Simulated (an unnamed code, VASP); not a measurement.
# ZrSnO3 in two plane-wave programs, part 3 of 3

Wanted: the spread between two codes on one cell, functional and k mesh. The cell is generated by rule, not measured, and may not be a known phase. The cell is taken from a series of runs on this material, whose earlier steps may have relaxed, scaled, displaced or heated it; both programs get it as it stands.

VASP 6.6.1 and the unnamed code.

So far: The starting structure; VASP: zone-centre phonons, LDA.

The structure was built from a prototype and need not be the compound's stable phase.

**3. The unnamed code: zone-centre phonons, LDA**

Level of this step: the unnamed code beside VASP: Kohn-Sham DFT, plane waves, LDA (unnamed code).

Unnamed-code runs on norm-conserving files, of PseudoDojo where its log says so.

The same cell, functional (in two slightly different forms) and mesh now go to the unnamed code.

input.yaml

```yaml
crystal:
  lattice:
    - [4.096632816, 0.0, 0.0]
    - [0.0, 4.096632816, 0.0]
    - [0.0, 0.0, 4.096632816]
  atoms:
    - { symbol: Sn, position: [0.0, 0.0, 0.0] }
    - { symbol: Zr, position: [0.5, 0.5, 0.5] }
    - { symbol: O, position: [0.5, 0.5, 0.0] }
    - { symbol: O, position: [0.5, 0.0, 0.5] }
    - { symbol: O, position: [0.0, 0.5, 0.5] }
kpoints:
  mp_grid: { grid: [6, 6, 6] }
hamiltonian:
  xc: lda
  pseudopotentials: { kind: nc, accuracy: standard }
scf:
  occupations: { method: fixed }
output:
  eigenvalues: true
basis:
  ecutwfc: 1142.878
phonons:
  method: dfpt
  dielectric: true
  rigid_motions: translations
  raman: true
```

The run is started by

```
$ dft run input.yaml --threads 4 --pin off --max-ram 16384MiB --backend cpu --events-out ev --progress --plain --runs-dir out
```

Log:

```text
Warning: basis.ecutwfc = 1142.878 eV is below the records' recommended 1142.878222 eV, and the density's cutoff is lower with it unless basis.ecutrho_ratio is high enough to keep the records' density cutoff: compare with a run at a higher cutoff
Engine: dft, x86_64-unknown-linux-gnu
Pseudopotentials: kind: nc
Pseudopotential: Sn, nc, valence charge 14, recommended cutoff 979.609905 eV (normal), Sn.nc.paw (PseudoDojo's, or run here from an input of PseudoDojo's; its table is named by hamiltonian.pseudopotentials.accuracy)
Pseudopotential: Zr, nc, valence charge 12, recommended cutoff 952.398519 eV (normal), Zr.nc.paw (PseudoDojo's, or run here from an input of PseudoDojo's; its table is named by hamiltonian.pseudopotentials.accuracy)
Pseudopotential: O, nc, valence charge 6, recommended cutoff 1142.878222 eV (normal), O.nc.paw (PseudoDojo's, or run here from an input of PseudoDojo's; its table is named by hamiltonian.pseudopotentials.accuracy)
Functional definition: SPW92
  exchange = slater_x
  correlation = pw_c
Crystal: 5 atoms, lattice volume = 68.751 Å³
Basis set: ecut = 1142.878 eV, 6031 PW (Γ), exchange–correlation on 96×96×96 points (8 copies of the dense FFT grid, shifted against one another)
Bands: 27, of which v1, the nominal top of the filled ones, is band 22 counted from 1 (21 counted from 0)
Symmetry: 48 space group operations
k-points: 80 of 216 (irreducible under 2 space group operations, time reversal used)
Non-local potential: Sn, projectors of the file, l = 0: 2, l = 1: 2, l = 2: 2
Non-local potential: Zr, projectors of the file, l = 0: 2, l = 1: 2, l = 2: 2
Non-local potential: O, projectors of the file, l = 0: 2, l = 1: 2, l = 2: 1
Initial density: superposition of atomic densities (chi_scale 0.1, normalization cell, long waves kept (reshape's long-wave potential 0.00 eV rms))
Initial wavefunctions: pseudopotential atomic-orbital guess
Functional: x = slater, c = lda
SCF iter   1: F=—  HF=-4871.408416 eV  |F-HF|=—  |Δ(HF+E_count)|=         —  Δρ=5.59e-2  dr2=2.61e0  ethr=3.10e-3  ⟨swp⟩=5.2  Hψ=8310  notcnv=0  defer=200
preconditioner: auto → Resta (q_TF=auto, 2.533 Å⁻¹)  ε∞=4.0  [insulator: Δε(μ)=2.371 eV  Ē_g=16.896 eV  n_scr=18 (ndim 8)  ℏωp=29.0 eV  f_vac=0.000  ε∞_Penn≈4.0]
SCF iter   2: F=—  HF=-4870.613597 eV  |F-HF|=—  |Δ(HF+E_count)|=   7.95e-1  Δρ=3.08e-2  dr2=6.81e-1  ethr=3.10e-3  ⟨swp⟩=2.8  Hψ=4464  notcnv=0  defer=207
SCF iter   3: F=—  HF=-4870.373260 eV  |F-HF|=—  |Δ(HF+E_count)|=   2.40e-1  Δρ=1.20e-2  dr2=1.02e-1  ethr=1.55e-3  ⟨swp⟩=3.0  Hψ=4493  notcnv=0  defer=209
SCF iter   4: F=—  HF=-4870.349533 eV  |F-HF|=—  |Δ(HF+E_count)|=   2.37e-2  Δρ=3.12e-3  dr2=2.98e-3  ethr=2.32e-4  ⟨swp⟩=2.2  Hψ=3442  notcnv=0  defer=222
SCF iter   5: F=—  HF=-4870.349279 eV  |F-HF|=—  |Δ(HF+E_count)|=   2.54e-4  Δρ=4.47e-4  dr2=1.47e-4  ethr=6.78e-6  ⟨swp⟩=2.2  Hψ=3804  notcnv=0  defer=231
SCF iter   6: F=—  HF=-4870.349287 eV  |F-HF|=—  |Δ(HF+E_count)|=   8.04e-6  Δρ=9.53e-5  dr2=5.12e-6  ethr=3.34e-7  ⟨swp⟩=2.3  Hψ=3234  notcnv=0  defer=210
SCF iter   7: F=—  HF=-4870.349293 eV  |F-HF|=—  |Δ(HF+E_count)|=   5.74e-6  Δρ=2.15e-5  dr2=2.22e-7  ethr=1.16e-8  ⟨swp⟩=2.1  Hψ=3474  notcnv=0  defer=126
SCF iter   8: F=—  HF=-4870.349222 eV  |F-HF|=—  |Δ(HF+E_count)|=   7.10e-5  Δρ=4.06e-6  dr2=1.13e-8  ethr=5.04e-10  ⟨swp⟩=2.0  Hψ=2739  notcnv=0  defer=80
SCF iter   9: F=—  HF=-4870.349222 eV  |F-HF|=—  |Δ(HF+E_count)|=  9.74e-10  Δρ=4.92e-7  dr2=1.30e-10  ethr=2.57e-11  ⟨swp⟩=2.0  Hψ=3572  notcnv=0  defer=80
SCF iter  10: F=-4870.349222 eV  HF=-4870.349222 eV  |F-HF|=0.00e0  |Δ(HF+E_count)|=  8.19e-12  Δρ=8.11e-8  dr2=1.84e-12  ethr=1.00e-12  ⟨swp⟩=15.2  Hψ=16236  notcnv=0
SCF 1 converged in 10 iterations: F = -4870.349222 eV  dr2 = 1.84e-12
DFPT response loops at Γ: preconditioner auto → none (the input reference at scf.mixing.eps_inf says where Resta's filter doesn't serve); β = 0.50; Broyden in place of MSR1
── the response to a field inside a basis, on 10×10×10 k-points: an SCF that follows is theirs, and a resumed run solves both again ──
Bands: 23, of which v1, the nominal top of the filled ones, is band 22 counted from 1 (21 counted from 0)
k-points: 35
Initial density: handed on by an earlier stage of this run
Initial wavefunctions: pseudopotential atomic-orbital guess (no wavefunctions were taken with the density)
Eigensolver: Dense (35 Hₖ)
SCF iter   1: F=—  HF=-4870.334142 eV  |F-HF|=—  |Δ(HF+E_count)|=         —  Δρ=1.74e-4  dr2=2.41e-6  ethr=1.00e-1
preconditioner: auto → Resta (q_TF=auto, 2.533 Å⁻¹)  ε∞=4.6  [insulator: Δε(μ)=1.839 eV  Ē_g=15.221 eV  n_scr=18 (ndim 8)  ℏωp=29.0 eV  f_vac=0.000  ε∞_Penn≈4.6]
SCF iter   2: F=—  HF=-4870.334144 eV  |F-HF|=—  |Δ(HF+E_count)|=   1.74e-6  Δρ=9.05e-5  dr2=5.81e-7  ethr=5.48e-9
SCF iter   3: F=—  HF=-4870.334145 eV  |F-HF|=—  |Δ(HF+E_count)|=   7.38e-7  Δρ=1.82e-5  dr2=1.62e-7  ethr=1.32e-9
SCF iter   4: F=—  HF=-4870.334145 eV  |F-HF|=—  |Δ(HF+E_count)|=   2.51e-8  Δρ=2.82e-6  dr2=2.78e-9  ethr=3.69e-10
SCF iter   5: F=—  HF=-4870.334145 eV  |F-HF|=—  |Δ(HF+E_count)|=  1.99e-10  Δρ=4.74e-7  dr2=1.09e-10  ethr=6.33e-12
SCF iter   6: F=-4870.334145 eV  HF=-4870.334145 eV  |F-HF|=9.09e-13  |Δ(HF+E_count)|=  3.00e-11  Δρ=6.88e-8  dr2=2.01e-12  ethr=1.00e-12
SCF 1 converged in 6 iterations: F = -4870.334145 eV  dr2 = 2.01e-12
DFPT response loops at Γ: mixed as the last ones told, above
DFPT response loops at Γ: mixed as the last ones told, above
WARN: field response: ε∞ stands inside a basis, on 10×10×10 points; the force constants stand on the 6×6×6 k-mesh, whose period is 9.87 times the interband length at k = (0.0000, 0.0000, -0.5000), direct gap 1.722 eV, under 14: take them and everything formed from them as unconverged, and compare with a denser kpoints.mp_grid
SCF converged after 10 iterations
Free energy (F): -4870.349222 eV
Harris-Foulkes:  -4870.349222 eV  (|F-HF|=0.00e0)
Internal energy: -4870.349222 eV  (E = F + TS)
E sigma→0 (E₀):  -4870.349222 eV
Fermi energy:    9.804757 eV
--- Per-component energies (eV) ---
  E_band       = -173.027853
  E_kinetic    = 2569.520073
  E_local      = -2972.052550  (includes V_loc(G=0)·N_el)
  E_nonlocal   = -679.442227
  E_hartree    = 928.623885
  E_xc         = -1199.510850
  E_vxc        = -948.300924  (∫ρ·V_xc dr)
  E_ewald      = -3517.487552
  E_smearing   = -0.000000  (= −TS)
  E_closure    = 0.000000  (closes the sum)
  Σ components = -4870.349222   (vs F -4870.349222, Δ=0.00e0)
--- Band table (eV; the first three rows and the last of 80) ---
  k-point 0: bands = [... 18 lower, 8.2927, 9.0142, 9.0142, 9.0142, 13.0842, 13.0842, 13.0842, 15.4505, ... 1 higher]
  k-point 1: bands = [... 18 lower, 8.1964, 8.4098, 8.9742, 8.9742, 13.1125, 13.6301, 13.6301, 14.3055, ... 1 higher]
  k-point 2: bands = [... 18 lower, 8.0143, 8.9576, 8.9576, 8.9692, 12.5933, 13.1707, 14.2777, 14.2777, ... 1 higher]
  k-point 79: bands = [... 18 lower, 5.8017, 9.3289, 9.3289, 9.3289, 14.7690, 14.7690, 14.7690, 16.9083, ... 1 higher]
--- Phonons (Γ-DFPT): 4 representative perturbations + reference, on 80 of 216 k-points (Σ response iterations 13) ---
  k mesh reduced under 2 symmetry operations, with k and −k counted as one. Each operation leaves every solved perturbation unchanged. A smaller set is not considered because the run solves the response to a homogeneous field
  ASR residual: 2.329e-4 → 0.000e0 eV/Å²; symmetrization residual: 4.178e-6 eV/Å²
  ASR residual per site (eV/Å²): 3.05e-5 2.33e-4 3.08e-5 3.08e-5 3.08e-5
  Γ frequencies (cm⁻¹): -195.08 -195.08 -195.08 -85.81 -85.81 -85.81 0.00 0.00 0.00 151.47 151.47 151.47 591.25 591.25 591.25
  ε∞ (high-frequency dielectric tensor):
        7.728412    -0.000000     0.000000
       -0.000000     7.728412     0.000000
        0.000000     0.000000     7.728412
  softest optical mode at Γ: -195.08 cm⁻¹; the repairs (sum rule, projections) moved no ω² at Γ by more than (1.33 cm⁻¹)²
  Born effective charges Z* (e; rows j = field, columns β = displacement):
    site 0:
         4.26193    0.00000   -0.00000
        -0.00000    4.26193    0.00000
        -0.00000    0.00000    4.26193
    site 1:
         5.89412    0.00000    0.00000
        -0.00000    5.89412    0.00000
         0.00000    0.00000    5.89412
    site 2:
        -2.65827    0.00000    0.00000
        -0.00000   -2.65827    0.00000
         0.00000    0.00000   -4.83950
    site 3:
        -2.65827    0.00000    0.00000
         0.00000   -4.83950    0.00000
         0.00000    0.00000   -2.65827
    site 4:
        -4.83950   -0.00000    0.00000
        -0.00000   -2.65827    0.00000
         0.00000    0.00000   -2.65827
  Z* charge neutrality: 1.616e-5 e pre-enforcement
  solved inside a basis spanned on kpoints, on 10×10×10 k-points transformed towards the longest dipole: ε∞ is read to err by 2.5e-2, Z* by 2.6e-2 e (field_mesh: kpoints solves on kpoints); Z* is corrected for what the basis lacks
  Raman tensors (in the event stream and the table raman_tensors.tsv): an entry may err by 6.8e-3 Å², one of the second-order susceptibility by 1.5e-18 pm/V (basis, points and sum rule); their sum over the sites missed zero by 3.074e-20 Å² ahead of its enforcement
  optical modes at Γ without the LO–TO term, one row a degenerate level:
      ω (cm⁻¹)  modes    IR ((D/Å)²/amu)  static Raman (Å⁴/amu)  depolarisation
       -195.08      3            98.4516                 0.0000               —
        -85.81      3             0.0000                 0.0000               —
        151.47      3            19.7709                 0.0000               —
        591.25      3            81.1847                 0.0000               —
  optical modes at Γ + LO–TO along q̂ = [1.0000, 0.0000, 0.0000]:
      ω (cm⁻¹)  modes    IR ((D/Å)²/amu)  static Raman (Å⁴/amu)  depolarisation
       -195.08      2            65.6344                 0.0000               —
        -85.81      3             0.0000                 0.0000               —
         81.77      1             1.4932                 0.0000               —
        151.47      2            13.1806                 0.0000               —
        300.51      1            16.1338                 0.0000               —
        591.25      2            54.1231                 0.0000               —
        710.13      1            48.8422                 0.0000               —
  optical modes at Γ + LO–TO along q̂ = [0.0000, 1.0000, 0.0000]:
      ω (cm⁻¹)  modes    IR ((D/Å)²/amu)  static Raman (Å⁴/amu)  depolarisation
       -195.08      2            65.6344                 0.0000               —
        -85.81      3             0.0000                 0.0000               —
         81.77      1             1.4932                 0.0000               —
        151.47      2            13.1806                 0.0000               —
        300.51      1            16.1338                 0.0000               —
        591.25      2            54.1231                 0.0000               —
        710.13      1            48.8422                 0.0000               —
  optical modes at Γ + LO–TO along q̂ = [0.0000, 0.0000, 1.0000]:
      ω (cm⁻¹)  modes    IR ((D/Å)²/amu)  static Raman (Å⁴/amu)  depolarisation
       -195.08      2            65.6344                 0.0000               —
        -85.81      3             0.0000                 0.0000               —
         81.77      1             1.4932                 0.0000               —
        151.47      2            13.1806                 0.0000               —
        300.51      1            16.1338                 0.0000               —
        591.25      2            54.1231                 0.0000               —
        710.13      1            48.8422                 0.0000               —
```

Elapsed: 2.9 min, on 4 threads of Intel Xeon Platinum 8375C at 2.90GHz (Ice Lake), shared host; peak memory 2.6 GiB.

The column dr2 measures how far the density is from self-consistency, as an energy; F and HF (Harris–Foulkes) agree once it is small.

**4. Side by side**

Known differences besides the potentials themselves: fixed occupations in the unnamed code, narrow Gaussian smearing in VASP; VASP's response is taken on the typed mesh, the unnamed code refines its own for the field response alone; the cutoff is 1142.88 eV in the unnamed code and 600 eV in VASP; VASP's log shows a relativistic correction to its local exchange, the unnamed code's none. Total energies have different zeros and are not compared.

Compared:

| quantity | unnamed code | VASP | difference |
| --- | --- | --- | --- |
| ε∞ xx | 7.73 | 7.95 | -2.79 % |
| ε∞ yy | 7.73 | 7.95 | -2.79 % |
| ε∞ zz | 7.73 | 7.95 | -2.79 % |
| Born charge of Sn1 (mean of the diagonal) (e) | 4.26 | 4.28 | -0.02 |
| Born charge of Zr2 (mean of the diagonal) (e) | 5.89 | 5.89 | 0.00 |
| Born charge of O3 (mean of the diagonal) (e) | -3.39 | -3.39 | +0.01 |
| optical mode 1 to 3 (imaginary, printed as negative) (cm⁻¹) | -195.1 | -196.5 | +1.4 |
| optical mode 4 to 6 (imaginary, printed as negative) (cm⁻¹) | -85.8 | -90.6 | +4.8 |
| optical mode 7 to 9 (cm⁻¹) | 151.5 | 151.1 | +0.23 % |
| optical mode 10 to 12 (cm⁻¹) | 591.2 | 598.3 | -1.18 % |

Modes are paired by rising frequency, not by their patterns, so a pair may set unlike modes beside each other; they are those without the splitting of longitudinal modes.

**5. What came out**

```
r.m.s. difference of the optical zone-centre modes, each program's sorted by frequency (zone-centre phonons, LDA) : 4.3 cm⁻¹
difference in ε∞ xx (zone-centre phonons, LDA)                                                                    : -2.8 %
```

What this shows: The r.m.s. difference of the optical zone-centre modes, each program's sorted by frequency is 4.3 cm⁻¹ (zone-centre phonons, LDA). Among the rows given in per cent, the largest difference of the zone-centre phonons, LDA pair is in ε∞ xx, -2.8 %. How closely two codes agree says nothing of how well the functional describes the real material.

[Lines on the potential files, build, host, timing and source positions are cut from VASP's logs without a mark.]

[Logs are printed without paths, hosts, clocks, repeated set-up lines and the standing remarks that a program may print on its own settings, such as how far it seeks lower states.]

[Hosts, paths, dates, database ids (printed as entryN), source tags and the programs' standing remarks are cut or masked in the printed files.]

[VASP runs that did not converge can be left out without a line of their own.]
